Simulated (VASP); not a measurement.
Computed with HSE06 screened hybrid, VASP's PBE PAW potentials (set 64) (plane waves; VASP).

Input for VASP

File POSCAR:
```
C31Si32
1
    8.7583314357     0.0000000000     0.0000000000
    0.0000000000     8.7583314357     0.0000000000
    0.0000000000     0.0000000000     8.7583314357
Si C
32 31
Direct
  0.4986597571   0.9987825122   0.9994445692
  0.7493593038   0.2505167005   0.9986021698
  0.7491583869   0.9975321979   0.2491182737
  0.0010030320   0.9989119550   0.0001400799
  0.2489558544   0.2486481923   0.9994977162
  0.5006325208   0.4992967759   0.9983735704
  0.7513610674   0.7510706005   0.9993624770
  0.2486352850   0.9986066736   0.2469428790
  0.4929254576   0.2432686601   0.2420776435
  0.7568247647   0.5072026338   0.2418243694
  0.5009275659   0.9975648457   0.5003038889
  0.7593108904   0.2405152011   0.5095435672
  0.7516394193   0.9983054014   0.7503236195
  0.0012080984   0.5011729527   0.9994057439
  0.2491219706   0.7508676798   0.9998999593
  0.0022420614   0.2507417664   0.2491747937
  0.2476928876   0.4992081303   0.2490483021
  0.5006727634   0.7523311210   0.2489883962
  0.0019080863   0.9980362416   0.5027372306
  0.2480504373   0.2507876920   0.5002312296
  0.4924948385   0.5075601686   0.5071969230
  0.7492493947   0.7520044740   0.5002904160
  0.2493953846   0.9989541439   0.7494289651
  0.5007421366   0.2506948975   0.7510668641
  0.7492378058   0.4991613470   0.7511388692
  0.0014722039   0.7513884276   0.2468039031
  0.0022053570   0.4989724634   0.5001878647
  0.2484726047   0.7514812719   0.5023921880
  0.0015796886   0.2483036153   0.7503509753
  0.2489591578   0.5012106790   0.7498623853
  0.4986790050   0.7510472347   0.7500029147
  0.0009317072   0.7505752159   0.7494062648
  0.6264440532   0.1259094779   0.1255493517
  0.8739263646   0.3733875319   0.1255008152
  0.8746951635   0.1250824916   0.3730380083
  0.1248539105   0.1251295410   0.1246193329
  0.3759643949   0.3765796344   0.1253065769
  0.6233716659   0.6241628734   0.1251954180
  0.8747926585   0.8750132252   0.1245533548
  0.3760107723   0.1257023157   0.3764965355
  0.8742548310   0.6240815028   0.3763689549
  0.6236007441   0.1255170381   0.6245365498
  0.8743266553   0.3763288567   0.6245299949
  0.8751844441   0.1246552725   0.8751014863
  0.1250686428   0.6248067816   0.1244656442
  0.3750631441   0.8749422337   0.1245331620
  0.1250256390   0.3748903370   0.3747331543
  0.3754675184   0.6245535909   0.3728006939
  0.6249943550   0.8747726116   0.3747204571
  0.1255104583   0.1249632767   0.6248131479
  0.3763150602   0.3735109683   0.6239790355
  0.6265055879   0.6237267701   0.6240199650
  0.8749897805   0.8744711323   0.6248326729
  0.3750989953   0.1249270058   0.8745037578
  0.6250686919   0.3748001742   0.8748549281
  0.8750560239   0.6248476132   0.8745062679
  0.1250756454   0.8749074987   0.3745415990
  0.1248693821   0.6246485850   0.6246135477
  0.3752687862   0.8749968270   0.6246723017
  0.1251608595   0.3748866686   0.8746619972
  0.3749606477   0.6249685582   0.8748203136
  0.6250072978   0.8748835360   0.8747447037
  0.1249679313   0.8749071972   0.8745232592
```

INCAR:
```
SYSTEM = C31Si32
PREC = Normal; ENCUT = 400; LREAL = Auto
LASPH = .TRUE.; ISYM = 0; NELECT = 254.0
EDIFF = 1E-5; NELM = 50; NELMIN = 4
ALGO = Normal
ISMEAR = 0; SIGMA = 0.05
GGA = PE; LHFCALC = .TRUE.; AEXX = 0.25
HFSCREEN = 0.2; PRECFOCK = Fast
ISPIN = 2; MAGMOM = 63*0.0317; NUPDOWN = 2
ISIF = 0
LWAVE = .FALSE.; LCHARG = .FALSE.; LORBIT = 10
```

KPOINTS:
```
K-points
0
gamma
 1 1 1
0 0 0
```

POTCAR, in this order: Si C (PBE.64 set). Program: vasp_gam. Read from the step before: WAVECAR.

The resulting files:

File OUTCAR:
```
 ion  position               nearest neighbor table
   1  0.499  0.999  0.999-  46 1.88  54 1.89  62 1.90  33 1.93   9 3.02  18 3.07  31 3.08  15 3.08
                             8 3.08  23 3.09   5 3.09   3 3.10  24 3.10   7 3.10  13 3.11   2 3.11
   2  0.749  0.251  0.999-  55 1.88  34 1.89  33 1.89  44 1.90  25 3.07  24 3.07   6 3.08   9 3.10
                            10 3.10  29 3.10  13 3.10   1 3.11  14 3.11   4 3.12  16 3.12   3 3.12
   3  0.749  0.998  0.249-  49 1.88  39 1.88  33 1.89  35 1.91  18 3.06   7 3.07  22 3.08  26 3.09
                            11 3.09   1 3.10   4 3.10   9 3.11   2 3.12  12 3.12  16 3.14  19 3.14
   4  0.001  0.999  0.000-  63 1.89  39 1.89  36 1.89  44 1.90  26 3.06   8 3.06  15 3.07   7 3.08
                             5 3.08  32 3.09  23 3.09  13 3.09  29 3.09   3 3.10  16 3.10   2 3.12
   5  0.249  0.249  0.999-  36 1.88  54 1.90  60 1.90  37 1.93   9 3.01  16 3.07  29 3.08   8 3.08
                             4 3.08   1 3.09  23 3.10  17 3.10  24 3.10  14 3.10  30 3.11   6 3.11
   6  0.501  0.499  0.998-  55 1.88  37 1.89  38 1.89  61 1.90  25 3.07  24 3.07   2 3.08  10 3.10
                             9 3.10  31 3.10  30 3.10   5 3.11   7 3.11  15 3.12  17 3.12  18 3.12
   7  0.751  0.751  0.999-  39 1.88  56 1.90  62 1.90  38 1.93  10 3.01   3 3.07  13 3.07   4 3.08
                            26 3.08  32 3.09  14 3.09  25 3.10  18 3.10   1 3.10  31 3.11   6 3.11
   8  0.249  0.999  0.247-  46 1.88  36 1.88  57 1.90  40 1.94   9 3.03  26 3.06   4 3.06  15 3.06
                             5 3.08   1 3.08  18 3.09  16 3.09  19 3.11  28 3.11  20 3.13  11 3.13
   9  0.493  0.243  0.242-  37 1.86  33 1.86  40 1.87   5 3.01   1 3.02   8 3.03   6 3.10   2 3.10
                            17 3.11   3 3.11  20 3.12  11 3.12
  10  0.757  0.507  0.242-  38 1.86  34 1.86  41 1.87   7 3.01  14 3.02  26 3.03   6 3.10   2 3.10
                            18 3.11  16 3.11  22 3.12  27 3.12
  11  0.501  0.998  0.500-  49 1.88  59 1.88  42 1.90  40 1.91  22 3.06  31 3.07  18 3.08  28 3.09
                             3 3.09  23 3.10  13 3.10  12 3.11  24 3.12   9 3.12   8 3.13  20 3.13
  12  0.759  0.241  0.510-  42 1.86  43 1.86  35 1.86  13 2.99  29 2.99  19 3.00  24 3.10  25 3.10
                            11 3.11  27 3.11  16 3.12   3 3.12
  13  0.752  0.998  0.750-  53 1.88  62 1.89  44 1.89  42 1.93  12 2.99   7 3.07  22 3.07  32 3.08
                            19 3.08   4 3.09  29 3.10  31 3.10   2 3.10  11 3.10   1 3.11  24 3.12
  14  0.001  0.501  0.999-  45 1.88  56 1.89  60 1.90  34 1.93  10 3.02  17 3.07  30 3.08  15 3.08
                            26 3.08  32 3.09   7 3.09  16 3.10  25 3.10   5 3.10  29 3.11   2 3.11
  15  0.249  0.751  1.000-  63 1.89  46 1.89  45 1.89  61 1.91  26 3.06   8 3.06   4 3.07   1 3.08
                            14 3.08  23 3.09  32 3.09  31 3.09  30 3.09  18 3.10  17 3.10   6 3.12
  16  0.002  0.251  0.249-  47 1.88  36 1.89  34 1.89  35 1.91  17 3.06   5 3.07  20 3.08   8 3.09
                            27 3.09  14 3.10   4 3.10  10 3.11   2 3.12  12 3.12  19 3.14   3 3.14
  17  0.248  0.499  0.249-  47 1.88  45 1.89  37 1.89  48 1.91  16 3.06  14 3.07  27 3.08  26 3.09
                            20 3.09   5 3.10  15 3.10   9 3.11  21 3.12   6 3.12  28 3.13  18 3.13
  18  0.501  0.752  0.249-  49 1.88  46 1.88  38 1.89  48 1.91   3 3.06   1 3.07  11 3.08   8 3.09
                            22 3.10   7 3.10  15 3.10  10 3.11  21 3.12   6 3.12  28 3.13  17 3.13
  19  0.002  0.998  0.503-  53 1.88  50 1.88  57 1.89  35 1.94  12 3.00  28 3.05  32 3.06  23 3.06
                            13 3.08  29 3.08  22 3.09  20 3.09   8 3.11  26 3.11  16 3.14   3 3.14
  20  0.248  0.251  0.500-  47 1.88  50 1.89  51 1.90  40 1.91  27 3.06  29 3.08  16 3.08  19 3.09
                            17 3.09  30 3.10  23 3.10  21 3.11   9 3.12  24 3.12   8 3.13  11 3.13
  21  0.492  0.508  0.507-  52 1.86  51 1.86  48 1.87  30 3.01  31 3.01  28 3.02  25 3.10  24 3.10
                            22 3.11  20 3.11  17 3.12  18 3.12
  22  0.749  0.752  0.500-  49 1.88  53 1.88  52 1.90  41 1.91  11 3.06  13 3.07   3 3.08  19 3.09
                            18 3.10  31 3.10  32 3.10  21 3.11  10 3.12  25 3.12  26 3.13  27 3.13
  23  0.249  0.999  0.749-  63 1.89  50 1.89  59 1.89  54 1.91  19 3.06  28 3.06  32 3.08  29 3.08
                            31 3.08  15 3.09   4 3.09   1 3.09   5 3.10  11 3.10  20 3.10  24 3.12
  24  0.501  0.251  0.751-  55 1.88  51 1.89  42 1.89  54 1.90   6 3.07   2 3.07  25 3.08   5 3.10
                             1 3.10  12 3.10  21 3.10  30 3.11  23 3.12  13 3.12  20 3.12  11 3.12
  25  0.749  0.499  0.751-  55 1.88  52 1.89  43 1.89  56 1.90   6 3.07   2 3.07  24 3.08   7 3.10
                            14 3.10  12 3.10  21 3.10  31 3.11  32 3.12  29 3.12  22 3.12  27 3.12
  26  0.001  0.751  0.247-  45 1.88  39 1.88  57 1.90  41 1.94  10 3.03   4 3.06   8 3.06  15 3.06
                             7 3.08  14 3.08  17 3.09   3 3.09  28 3.11  19 3.11  22 3.13  27 3.13
  27  0.002  0.499  0.500-  47 1.88  58 1.89  43 1.90  41 1.91  20 3.06  30 3.07  17 3.08  28 3.09
                            16 3.09  32 3.10  29 3.10  12 3.11  25 3.12  10 3.12  26 3.13  22 3.13
  28  0.248  0.751  0.502-  59 1.88  58 1.88  57 1.89  48 1.94  21 3.02  19 3.05  23 3.06  32 3.06
                            30 3.08  31 3.08  11 3.09  27 3.09   8 3.11  26 3.11  18 3.13  17 3.13
  29  0.002  0.248  0.750-  50 1.89  60 1.89  44 1.90  43 1.93  12 2.99   5 3.08  20 3.08  23 3.08
                            19 3.08   4 3.09  13 3.10  30 3.10   2 3.10  27 3.10  14 3.11  25 3.12
  30  0.249  0.501  0.750-  58 1.89  61 1.89  60 1.90  51 1.93  21 3.01  27 3.07  14 3.08  32 3.08
                            28 3.08  31 3.09  15 3.09  20 3.10   6 3.10  29 3.10   5 3.11  24 3.11
  31  0.499  0.751  0.750-  59 1.88  61 1.89  62 1.90  52 1.93  21 3.01  11 3.07   1 3.08  23 3.08
                            28 3.08  15 3.09  30 3.09   6 3.10  13 3.10  22 3.10   7 3.11  25 3.11
  32  0.001  0.751  0.749-  63 1.89  53 1.89  58 1.89  56 1.90  19 3.06  28 3.06  23 3.08  13 3.08
                            30 3.08  15 3.09   4 3.09  14 3.09   7 3.09  22 3.10  27 3.10  25 3.12
  33  0.626  0.126  0.126-   9 1.86   2 1.89   3 1.89   1 1.93
  34  0.874  0.373  0.126-  10 1.86   2 1.89  16 1.89  14 1.93
  35  0.875  0.125  0.373-  12 1.86   3 1.91  16 1.91  19 1.94
  36  0.125  0.125  0.125-   8 1.88   5 1.88  16 1.89   4 1.89
  37  0.376  0.377  0.125-   9 1.86   6 1.89  17 1.89   5 1.93
  38  0.623  0.624  0.125-  10 1.86   6 1.89  18 1.89   7 1.93
  39  0.875  0.875  0.125-   7 1.88  26 1.88   3 1.88   4 1.89
  40  0.376  0.126  0.376-   9 1.87  20 1.91  11 1.91   8 1.94
  41  0.874  0.624  0.376-  10 1.87  22 1.91  27 1.91  26 1.94
  42  0.624  0.126  0.625-  12 1.86  24 1.89  11 1.90  13 1.93
...
```

File OSZICAR:
```
       N       E                     dE             d eps       ncg     rms          rms(c)
DAV:   1    -0.522621884248E+03   -0.52262E+03   -0.96162E+00   648   0.769E+00    0.147E+01
DAV:   2    -0.522679060750E+03   -0.57177E-01   -0.29057E-01   729   0.131E+00    0.106E+01
DAV:   3    -0.522660512698E+03    0.18548E-01   -0.16771E-02   747   0.318E-01    0.631E+00
DAV:   4    -0.522654358178E+03    0.61545E-02   -0.51863E-03   747   0.156E-01    0.363E+00
DAV:   5    -0.522652391131E+03    0.19670E-02   -0.11505E-03   756   0.736E-02    0.208E+00
DAV:   6    -0.522651737427E+03    0.65370E-03   -0.33743E-04   720   0.433E-02    0.118E+00
DAV:   7    -0.522651529975E+03    0.20745E-03   -0.11313E-04   729   0.256E-02    0.669E-01
DAV:   8    -0.522651465277E+03    0.64698E-04   -0.25085E-05   495   0.130E-02    0.388E-01
DAV:   9    -0.522651446005E+03    0.19272E-04   -0.12140E-05   459   0.972E-03    0.219E-01
DAV:  10    -0.522651441301E+03    0.47041E-05   -0.35494E-06   441   0.530E-03
   1 F= -.52265144E+03 E0= -.52265144E+03  d E =-.325124E-14  mag=     2.0000
```

### OUTCAR
```
------------------------ aborting loop because EDIFF is reached ----------------------------------------
  volume of cell :      671.84
      direct lattice vectors                 reciprocal lattice vectors
     8.758331436  0.000000000  0.000000000     0.114176999  0.000000000  0.000000000
     0.000000000  8.758331436  0.000000000     0.000000000  0.114176999  0.000000000
     0.000000000  0.000000000  8.758331436     0.000000000  0.000000000  0.114176999
  FREE ENERGIE OF THE ION-ELECTRON SYSTEM (eV)
  ---------------------------------------------------
  free  energy   TOTEN  =      -522.6514413011 eV

  energy  without entropy=     -522.6514413011  energy(sigma->0) =     -522.65144130

  exchange ACFDT corr.  =         0.00000000  see jH, gK, PRB 81, 115126

 total charge

# of ion       s       p       d       tot
------------------------------------------
    1        0.706   0.971   0.000   1.677
    2        0.705   0.981   0.000   1.686
    3        0.705   0.980   0.000   1.685
    4        0.703   0.978   0.000   1.682
    5        0.706   0.971   0.000   1.677
    6        0.705   0.981   0.000   1.687
    7        0.706   0.972   0.000   1.678
    8        0.706   0.970   0.000   1.676
    9        0.741   0.918   0.000   1.658
   10        0.741   0.918   0.000   1.659
   11        0.705   0.981   0.000   1.685
   12        0.743   0.922   0.000   1.665
   13        0.706   0.971   0.000   1.677
   14        0.706   0.971   0.000   1.677
   15        0.703   0.978   0.000   1.681
   16        0.705   0.980   0.000   1.685
   17        0.705   0.980   0.000   1.685
   18        0.705   0.981   0.000   1.686
   19        0.706   0.971   0.000   1.676
   20        0.705   0.980   0.000   1.685
   21        0.741   0.919   0.000   1.660
   22        0.705   0.981   0.000   1.685
   23        0.703   0.978   0.000   1.681
   24        0.705   0.982   0.000   1.687
   25        0.705   0.981   0.000   1.686
   26        0.706   0.970   0.000   1.676
   27        0.705   0.980   0.000   1.685
   28        0.706   0.971   0.000   1.677
   29        0.706   0.971   0.000   1.677
   30        0.706   0.971   0.000   1.677
   31        0.706   0.971   0.000   1.677
   32        0.703   0.978   0.000   1.682
   33        0.848   1.695   0.000   2.543
   34        0.848   1.695   0.000   2.543
   35        0.853   1.680   0.000   2.534
   36        0.843   1.717   0.000   2.561
   37        0.848   1.697   0.000   2.545
   38        0.848   1.696   0.000   2.545
   39        0.843   1.718   0.000   2.561
   40        0.853   1.679   0.000   2.532
   41        0.853   1.679   0.000   2.532
   42        0.848   1.697   0.000   2.545
   43        0.848   1.696   0.000   2.545
   44        0.848   1.703   0.000   2.551
   45        0.843   1.718   0.000   2.561
   46        0.843   1.718   0.000   2.561
   47        0.843   1.722   0.000   2.565
   48        0.854   1.681   0.000   2.534
   49        0.843   1.722   0.000   2.565
   50        0.843   1.717   0.000   2.560
   51        0.848   1.696   0.000   2.544
   52        0.848   1.696   0.000   2.543
   53        0.843   1.718   0.000   2.561
   54        0.848   1.703   0.000   2.551
   55        0.843   1.724   0.000   2.567
   56        0.848   1.703   0.000   2.551
   57        0.849   1.690   0.000   2.540
   58        0.843   1.717   0.000   2.560
   59        0.843   1.718   0.000   2.561
   60        0.849   1.691   0.000   2.540
   61        0.848   1.703   0.000   2.551
   62        0.849   1.691   0.000   2.540
   63        0.842   1.715   0.000   2.557
--------------------------------------------------
tot         48.958  83.807   0.000 132.765

 magnetization (x)

# of ion       s       p       d       tot
------------------------------------------
    1        0.000   0.008   0.000   0.008
    2        0.000   0.007   0.000   0.007
    3       -0.000   0.006   0.000   0.006
    4        0.000   0.008   0.000   0.008
    5        0.000   0.008   0.000   0.009
    6        0.000   0.007   0.000   0.007
    7        0.000   0.008   0.000   0.009
    8        0.000   0.007   0.000   0.007
    9        0.001   0.003   0.000   0.004
   10        0.001   0.003   0.000   0.004
   11       -0.000   0.007   0.000   0.007
   12        0.001   0.003   0.000   0.003
   13        0.000   0.008   0.000   0.008
   14        0.000   0.008   0.000   0.008
   15        0.000   0.008   0.000   0.008
   16       -0.000   0.006   0.000   0.006
   17       -0.000   0.006   0.000   0.006
   18       -0.000   0.006   0.000   0.006
   19        0.000   0.007   0.000   0.007
   20        0.000   0.006   0.000   0.006
   21        0.001   0.003   0.000   0.004
   22        0.000   0.006   0.000   0.006
...
```
(Selected blocks of OUTCAR.)

The cell is charged, with a uniform compensating background. The supercell is sampled at Γ alone, which is coarse: total energies, pressure and levels can be off, energies of defects by several tenths of an eV.

The cell is a supercell with a defect, built from SiC (zinc blende): vac_C, charge -2. NUPDOWN holds the total spin at two unpaired electrons, which need not be the ground state. The site moments are tiny and spread over the whole cell, with no build-up on the vacancy's silicon neighbours, so the unpaired electrons sit in extended, host-like states and the energy isn't that of a doubly negative vacancy with its electrons bound to it. The cell's shape comes from a PBE relaxation.
